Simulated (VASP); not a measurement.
Data:

```
CELL_PARAMETERS angstrom
     10.33311    -2.19243     0.00996
     10.33311     2.19243     0.00996
      9.86429     0.00000     3.77831
ATOMIC_POSITIONS crystal
  Bi 0.39895 0.39895 0.39895
  Bi 0.60105 0.60105 0.60105
  Te 0.00000 0.00000 0.00000
  Te 0.21181 0.21181 0.21181
  Te 0.78819 0.78819 0.78819
```

The numbers are results of AM05 GGA, VASP's PBE PAW potentials (set 64) (plane waves; VASP 6.6.1), not measurements. Run with 520 eV cut-off, 7×7×7 Γ-centred mesh, tetrahedra with Blöchl corrections, potentials Bi_d Te.

Spin–orbit coupling was left out, though it is strong in Bi and Te and can change the field gradients. The cores are frozen, which also limits their accuracy. Without a dispersion term in the relaxation, distances and binding between the weakly bound layers, chains or molecules are unreliable, and so is what depends on them.

### Question
Give the principal components of the electric field gradient (V/Å²) and the asymmetry η at each nucleus.

### Answer

| atom | Vxx | Vyy | Vzz | η |
|---|---|---|---|---|
| Bi1 | -10.1 | -10.1 | 20.3 | 0.00 |
| Bi2 | -10.1 | -10.1 | 20.3 | 0.00 |
| Te3 | -44.8 | -44.8 | 89.6 | 0.00 |
| Te4 | 3.5 | 3.5 | -7.1 | 0.00 |
| Te5 | 3.5 | 3.5 | -7.1 | 0.00 |

The compound is Bi2Te3 in the tetradymite structure. It was relaxed first.
